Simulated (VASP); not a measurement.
# NiS2 (Fm-3m) in VASP: further runs, part 2 of 2

VASP 6.6.1. Earlier steps stand in the parts before.

**3. Single point, PBE, collinear spin, ferromagnetic start (atoms taken out)**

INCAR

```
SYSTEM = NiS2
PREC = Accurate ; ENCUT = 600
EDIFF = 1E-6 ; ISMEAR = 0
SIGMA = 0.1 ; LREAL = .False.
LASPH = .True. ; NELM = 200
ALGO = Normal ; ISIF = 2
LWAVE = .False. ; LCHARG = .False.
ISPIN = 2 ; MAGMOM = 2 0 0
LORBIT = 11 ; LMAXMIX = 4
GGA = PE ; NBANDS = 22
GGA_COMPAT = .False.
```

KPOINTS

```
regular mesh
0
Gamma
  6 6 6
  0 0 0
```

POSCAR

```
NiS2
1.0
    0.0000000000      2.9375581700      2.9375581700
    2.9375581700      0.0000000000      2.9375581700
    2.9375581700      2.9375581700      0.0000000000
Ni S
1 2
Direct
    0.0000000000      0.0000000000      0.0000000000
    0.2500000000      0.2500000000      0.2500000000
    0.7500000000      0.7500000000      0.7500000000
```

Potentials or basis: VASP PAW PBE potentials, release 64 (Ni, S).

Launch:

```sh
cat potpaw_PBE.64/Ni/POTCAR potpaw_PBE.64/S/POTCAR > POTCAR
mpirun -np 1 vasp_std > vasp.out
```

OUTCAR:

```text
SYSTEM = NiS2
   PREC = Accurate
   ENCUT = 600
   EDIFF = 1E-6
   ISMEAR = 0
   LREAL = .False.
   LASPH = .True.
   NELM = 200
   ISIF = 2
   ISPIN = 2
   LORBIT = 11
   GGA = PE

 ion  position               nearest neighbor table
   1  0.000  0.000  0.000-   2 2.54   3 2.54   3 2.54   3 2.54   3 2.54   2 2.54   2 2.54   2 2.54

   2  0.250  0.250  0.250-   1 2.54   1 2.54   1 2.54   1 2.54
   3  0.750  0.750  0.750-   1 2.54   1 2.54   1 2.54   1 2.54

  LATTYP: Found a face centered cubic cell.
 ALAT       =     5.8751163400

  Lattice vectors:

 A1 = (   0.0000000000,   2.9375581700,   2.9375581700)
 A2 = (   2.9375581700,   0.0000000000,   2.9375581700)
 A3 = (   2.9375581700,   2.9375581700,   0.0000000000)

Analysis of symmetry for initial positions (statically):
=====================================================================
 Subroutine PRICEL returns:
 Original cell was already a primitive cell.

 Routine SETGRP: Setting up the symmetry group for a
 face centered cubic supercell.

 Subroutine GETGRP returns: Found 48 space group operations
 (whereof 48 operations were pure point group operations)
 out of a pool of 48 trial point group operations.

The static configuration has the point symmetry O_h .

Analysis of symmetry for dynamics (positions and initial velocities):
=====================================================================
 Subroutine PRICEL returns:
 Original cell was already a primitive cell.

 Routine SETGRP: Setting up the symmetry group for a
 face centered cubic supercell.

 Subroutine GETGRP returns: Found 48 space group operations
 (whereof 48 operations were pure point group operations)
 out of a pool of 48 trial point group operations.

The dynamic configuration has the point symmetry O_h .

Analysis of structural, dynamic, and magnetic symmetry:
=====================================================================
 Subroutine PRICEL returns:
 Original cell was already a primitive cell.

 Routine SETGRP: Setting up the symmetry group for a
 face centered cubic supercell.

 Subroutine GETGRP returns: Found 48 space group operations
 (whereof 48 operations were pure point group operations)
 out of a pool of 48 trial point group operations.

The overall configuration has the point symmetry O_h .

 Subroutine INISYM returns: Found 48 space group operations
 (whereof 48 operations are pure point group operations),
 and found     1 'primitive' translations

----------------------------------------------------------------------------------------

                                     Primitive cell

  volume of cell :      50.6978

  direct lattice vectors                    reciprocal lattice vectors
     0.000000000  2.937558170  2.937558170    -0.170209395  0.170209395  0.170209395
     2.937558170  0.000000000  2.937558170     0.170209395 -0.170209395  0.170209395
     2.937558170  2.937558170  0.000000000     0.170209395  0.170209395 -0.170209395

  length of vectors
     4.154334604  4.154334604  4.154334604     0.294811321  0.294811321  0.294811321

  position of ions in fractional coordinates (direct lattice)
     0.000000000  0.000000000  0.000000000
     0.250000000  0.250000000  0.250000000
     0.750000000  0.750000000  0.750000000

  ion indices of the primitive-cell ions
[... 63 lines left out ...]
   LSORBIT =      F    spin-orbit coupling
   LASPH  =      T    aspherical Exc in radial PAW
   ENCUT  =  600.0 eV  44.10 Ry    6.64 a.u.   8.30  8.30  8.30*2*pi/ulx,y,z
   NELM   =    200;   NELMIN=  2; NELMDL= -5     # of ELM steps
   EDIFF  = 0.1E-05   stopping-criterion for ELM
   LREAL  =      F    real-space projection
   EDIFFG = 0.1E-04   stopping-criterion for IOM
   NSW    =      0    number of steps for IOM
   IBRION =     -1    ionic relax: 0-MD 1-quasi-New 2-CG
   NFREE  =      0    steps in history (QN), initial steepest desc. (CG)
   ISIF   =      2    stress and relaxation
   ISYM   =      2    0-nonsym 1-usesym 2-fastsym
   POTIM  = 0.5000    time-step for ionic-motion
   TEBEG  =    0.0;   TEEND  =   0.0 temperature during run
   PSTRESS=    0.0 pullay stress
   NELECT =      22.0000    total number of electrons
   NUPDOWN=      -1.0000    fix difference up-down
   EMIN   =  10.00;   EMAX   =-10.00  energy-range for DOS
   EFERMI =   0.00;   METHOD = LEGACY
   ISMEAR =     0;   SIGMA  =   0.10  broadening in eV -4-tet -1-fermi 0-gaus
   EFERMI_NEDOS =   21; number of points for ismear=-14 and -15
   IALGO  =     38    algorithm
   IMIX   =      4    mixing-type and parameters
     AMIX     =   0.40;   BMIX     =  1.00
     AMIX_MAG =   1.60;   BMIX_MAG =  1.00
  volume/ion in A,a.u.               =      16.90       114.04
  Fermi-wavevector in a.u.,A,eV,Ry     =   1.239422  2.342168 20.900824  1.536167
  Thomas-Fermi vector in A             =   2.373906
   LORBIT       =     11    0 simple, 1 ext, 2 COOP (PROOUT), +10 PAW based schemes
   GGA     = PE    functional components
   LHFCALC =     F    Hartree Fock is set to
   AEXX    =    0.0000 exact exchange contribution
   IVDW    =     0    specifies the selected vdW correction
   LEPSILON=     F    determine dielectric tensor
   LRPA    =     F    only Hartree local field effects (RPA)
 spin polarized calculation
 Gauss-broadening in eV      SIGMA  =   0.10
  energy-cutoff  :      600.00
  volume of cell :       50.70
 maximum number of plane-waves:      1711
 NGX is ok and might be reduce to    36
   NGX = 17   NGY = 17   NGZ = 17

 number of electron      21.9999996 magnetization       0.7136848

 Free energy of the ion-electron system (eV)
  ---------------------------------------------------
  ext. energy  EPLUGINS =         0.00000000
  ---------------------------------------------------
  free energy    TOTEN  =       -12.99729559 eV

  energy without entropy =      -12.98856759  energy(sigma->0) =      -12.99293159

 E-fermi :   6.2678     XC(G=0): -10.5868

 val. band max:        6.2527642528   @ k =   0.1667   0.0000   0.0000
 cond. band min:       6.3204746388   @ k =   0.5000   0.1667   0.0000
 fundamental gap:      0.0677103860
 Fermi energy:         6.2677998952

 spin component 1

 k-point     1 :       0.0000    0.0000    0.0000
  band No.  band energies     occupation
      1      -9.0833      1.00000
      2      -4.5107      1.00000
      3       1.1939      1.00000
      4       1.1939      1.00000
      5       1.1939      1.00000
      6       4.1197      1.00000
[... 389 lines left out ...]
     21      18.8509      0.00000
     22      20.2162      0.00000
 Fermi energy:         6.2677998952

 spin component 2

 k-point     1 :       0.0000    0.0000    0.0000
  band No.  band energies     occupation
      1      -8.9986      1.00000
      2      -4.4048      1.00000
      3       1.4108      1.00000
      4       1.4108      1.00000
      5       1.4108      1.00000
      6       4.4442      1.00000
[... 389 lines left out ...]
     21      18.9490      0.00000
     22      20.2835      0.00000

------------------------ aborting loop because EDIFF is reached ----------------------------------------

  FORCE on cell =-STRESS in cart. coord.  units (eV):
  Direction    XX          YY          ZZ          XY          YZ          ZX
  --------------------------------------------------------------------------------------
  -------------------------------------------------------------------------------------
  Total       -2.5534532     -2.5534532     -2.5534532      0.0000000      0.0000000      0.0000000
  in kB      -80.6954521    -80.6954521    -80.6954521      0.0000000      0.0000000      0.0000000
  external PRESSURE =     -80.6954521 kB  Pullay stress =       0.0000000 kB

 VOLUME and BASIS-vectors are now :
 -----------------------------------------------------------------------------
  energy-cutoff  :      600.00
  volume of cell :       50.70
      direct lattice vectors                 reciprocal lattice vectors
     0.000000000  2.937558170  2.937558170    -0.170209395  0.170209395  0.170209395
     2.937558170  0.000000000  2.937558170     0.170209395 -0.170209395  0.170209395
     2.937558170  2.937558170  0.000000000     0.170209395  0.170209395 -0.170209395

 POSITION                                       TOTAL-FORCE (eV/Angst)
 -----------------------------------------------------------------------------------
      0.00000      0.00000      0.00000        -0.000000     -0.000000     -0.000000
      1.46878      1.46878      1.46878         0.000000      0.000000      0.000000
      4.40634      4.40634      4.40634        -0.000000     -0.000000     -0.000000
 -----------------------------------------------------------------------------------
    total drift:                               -0.000000      0.000000      0.000000

  FREE ENERGIE OF THE ION-ELECTRON SYSTEM (eV)
  ---------------------------------------------------
  free  energy   TOTEN  =       -12.9972955925 eV

  energy  without entropy=      -12.9885675904  energy(sigma->0) =      -12.99293159

 total charge

# of ion       s       p       d       tot
------------------------------------------
    1        0.329   0.364   8.301   8.995
    2        1.418   2.121   0.000   3.539
    3        1.418   2.121   0.000   3.539
--------------------------------------------------
tot          3.165   4.607   8.301  16.073

 magnetization (x)

# of ion       s       p       d       tot
------------------------------------------
    1       -0.001  -0.003   0.536   0.531
    2        0.004   0.061   0.000   0.065
    3        0.004   0.061   0.000   0.065
--------------------------------------------------
tot          0.006   0.119   0.536   0.661
```

OSZICAR:

```text
N       E                     dE             d eps       ncg     rms          rms(c)
DAV:   1     0.142259417410E+03    0.14226E+03   -0.10653E+04  1416   0.114E+03
DAV:   2    -0.138083995603E+01   -0.14364E+03   -0.13251E+03  1548   0.251E+02
DAV:   3    -0.150697079761E+02   -0.13689E+02   -0.13246E+02  1736   0.764E+01
DAV:   4    -0.153946841668E+02   -0.32498E+00   -0.32386E+00  1670   0.116E+01
DAV:   5    -0.154026842320E+02   -0.80001E-02   -0.79985E-02  1916   0.192E+00    0.220E+01
DAV:   6    -0.309232317420E+02   -0.15521E+02   -0.75165E+01  1616   0.153E+02    0.482E+01
DAV:   7    -0.156469502397E+02    0.15276E+02   -0.17758E+01  1576   0.816E+01    0.168E+01
DAV:   8    -0.129118837934E+02    0.27351E+01   -0.64947E+00  1726   0.496E+01    0.519E+00
DAV:   9    -0.129978338958E+02   -0.85950E-01   -0.11375E+00  1686   0.659E+00    0.313E+00
DAV:  10    -0.130015442936E+02   -0.37104E-02   -0.32478E-02  1884   0.156E+00    0.135E+00
DAV:  11    -0.129987832719E+02    0.27610E-02   -0.29448E-02  1748   0.207E+00    0.723E-01
DAV:  12    -0.129972568841E+02    0.15264E-02   -0.38428E-03  1838   0.574E-01    0.298E-01
DAV:  13    -0.129974222225E+02   -0.16534E-03   -0.13308E-03  2182   0.372E-01    0.113E-01
DAV:  14    -0.129973016968E+02    0.12053E-03   -0.20560E-04  2122   0.162E-01    0.419E-02
DAV:  15    -0.129972934184E+02    0.82784E-05   -0.75502E-05  2096   0.583E-02    0.237E-02
DAV:  16    -0.129972957185E+02   -0.23001E-05   -0.67488E-06  1564   0.178E-02    0.113E-02
DAV:  17    -0.129972955925E+02    0.12593E-06   -0.11158E-06  1352   0.104E-02
   1 F= -.12997296E+02 E0= -.12992932E+02  d E =-.872800E-02  mag=     0.7136
```

stdout:

```text
POSCAR found type information on POSCAR NiS
 POSCAR found :  2 types and       3 ions
 scaLAPACK will be used
 LDA part: xc-table for (Slater+PW92), standard interpolation
 POSCAR, INCAR and KPOINTS ok, starting setup
 FFT: planning ... GRIDC
 FFT: planning ... GRID_SOFT
 FFT: planning ... GRID
 WAVECAR not read
 entering main loop
```

Run time: 2.4 min. Hardware: 1 thread of Intel Xeon 8481C, shared host; peak memory 0.25 GiB.

What came out:

| Item | Value |
| --- | --- |
| Free energy | -12.9973 eV |
| Pressure | -8.1 GPa |
| Net moment | 0.71 μB per cell |
| Site moments | Ni +0.53; S +0.07 μB |
| Valence electrons inside the program's atomic spheres | Ni 8.99; S 3.54 |

Caveat: the cell differs from its parent crystal (atoms taken out); the cell stands under tension; a cell with one magnetic atom can't hold antiferromagnetic order, which such compounds often take.

**4. Relaxation of cell and atoms, PBE, collinear spin, ferromagnetic start (atoms taken out)**

INCAR

```
SYSTEM = NiS2
PREC = Accurate
ENCUT = 600
EDIFF = 1E-7
ISMEAR = 0
SIGMA = 0.1
LREAL = .FALSE.
LASPH = .TRUE.
NELM = 200
ALGO = Normal
ISIF = 3
LWAVE = .FALSE.
LCHARG = .FALSE.
ISPIN = 2
MAGMOM = 2 0 0
LORBIT = 11
LMAXMIX = 4
GGA = PE
IBRION = 2
NSW = 90
EDIFFG = -0.04
GGA_COMPAT = .FALSE.
NELMIN = 4
```

KPOINTS

```
Automatic mesh
0
G
  6 6 6
  0 0 0
```

POSCAR is that of step 3.

Launch:

```sh
cat potpaw_PBE.64/Ni/POTCAR potpaw_PBE.64/S/POTCAR > POTCAR
mpirun -np 1 vasp_std > vasp.out
```

Run time: 4.2 min. Hardware: 1 thread of Intel Xeon 8481C, shared host; peak memory 0.25 GiB.

It converged, with:

```
Free energy                                           : -13.1172 eV
Relaxed volume                                        : 15.43 Å³/atom
Relaxed cell                                          : a = 4.030 Å, b = 4.030 Å, c = 4.030 Å, α = 60.00°, β = 60.00°, γ = 60.00°
Space group after relaxing (to 0.1 Å)                 : Fm-3m (No. 225)
Energy gained by relaxing                             : 40.0 meV/atom
Ionic steps                                           : 3
Pressure after relaxing                               : 0.0 GPa
Net moment                                            : 0.68 μB per cell
Site moments                                          : Ni +0.47; S +0.07 μB
Valence electrons inside the program's atomic spheres : Ni 9.14; S 3.56
```

The path:
| step | energy change (eV) | largest force (eV/Å) | pressure (GPa) | volume (Å³) |
| --- | --- | --- | --- | --- |
| 1 | 0.0000 | 0.0000 | -7.98 | 50.70 |
| 2 | -0.1019 | 0.0000 | 3.90 | 44.77 |
| 3 | -0.1199 | 0.0000 | 0.02 | 46.28 |

Final structure:
```
Ni S
1.0
     0.00000    2.84966    2.84966
     2.84966    0.00000    2.84966
     2.84966    2.84966    0.00000
Ni S
1 2
Cartesian
  0.0000 0.0000 0.0000
  1.4248 1.4248 1.4248
  4.2745 4.2745 4.2745
```

Levels at points of the mesh, in eV from the Fermi level:
Spin up:
```
           k point  band 7  band 8  band 9  band 10  band 11  band 12  band 13  band 14  band 15  band 16
(0.00, 0.00, 0.00)   -2.49   -0.74   -0.74    -0.74    -0.44    -0.44    -0.44     3.75     3.75     3.75
(0.50, 0.00, 0.00)   -3.63   -3.19   -2.41    -2.41    -1.66    -0.23    -0.23     6.57     7.67     8.19
(0.50, 0.50, 0.00)   -3.17   -2.43   -2.22    -1.85     1.36     1.43     1.43     2.20     7.96     8.49
```
Spin down:
```csv
k point,band 9,band 10,band 11,band 12,band 13,band 14
"(0.00, 0.00, 0.00)",-0.65,-0.65,0.10,0.10,0.10,3.81
"(0.50, 0.00, 0.00)",-2.04,-2.04,-1.09,0.20,0.20,6.70
"(0.50, 0.50, 0.00)",-1.91,-1.22,1.47,1.68,1.68,2.34
```

Caveat: the cell differs from its parent crystal (atoms taken out); a cell with one magnetic atom can't hold antiferromagnetic order, which such compounds often take.

**5. The runs side by side**

```tsv
task	cell	gap on the mesh (eV)	pressure (GPa)	moment (μB)
single point	a = 4.026 Å, angles 60.0°, 3 atoms	none	0.3	0.68
single point	a = 4.154 Å, angles 60.0°, 3 atoms	none	-8.1	0.71
relaxation of cell and atoms	relaxed from a = 4.154 Å, angles 60.0°, 3 atoms	none	0.0	0.68
```

Alike in all rows: level PBE; potentials or basis VASP PAW PBE potentials, release 64 (Ni, S); spin collinear, ferromagnetic start; k mesh 6 × 6 × 6; cutoff (eV) 600; smearing gaussian 0.1 eV.

Caveats: a cell with one magnetic atom can't hold antiferromagnetic order, which such compounds often take; the cell stands under tension (at least some runs).

Absolute energies hang on the potentials; compare differences alone.

The gap in the log of VASP goes by the Fermi energy; the results here count the filled bands.